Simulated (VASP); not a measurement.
Given:

```
CoSc
1.0
    3.14226     0.00000     0.04713
    0.00000     3.14226     0.00000
    0.04713     0.00000     3.14226
Sc Co
1 1
Direct
  0.50000   0.50000   0.50000
  0.00000   0.00000   0.00000
```

Level of theory: r2SCAN meta-GGA, VASP's PBE PAW potentials (set 64) (plane waves; VASP 6.6.1). Numerical set-up: 480 eV cut-off, 10×10×10 Γ-centred mesh, first-order Methfessel-Paxton smearing of 0.10 eV, potentials Sc_sv Co.

The run has a spin-polarised start.

Question: What does the run give for the cell moment, energy per atom (σ→0), band gap (on the k-mesh) with the smallest direct gap where there is one?

Answer: 
```
Quantity                                                     Value
------------------------  ----------------------------------------
band gap (on the k-mesh)  none (metal, semimetal or under 0.01 eV)
cell moment                                                0.22 μB
energy per atom (σ→0)                              -12.604 eV/atom
```

Question: Give the moment on each site (PAW-sphere projection).

Answer: 
```
site  moment (μB)
----  -----------
Sc1         -0.49
Co2          1.09
```

Only differences to runs with the same potentials and settings are physical.

The structure comes from a computed database's ScCo entry (Pm-3m); how it stands against other phases isn't given here. This cell was strained or had an atom moved on purpose.
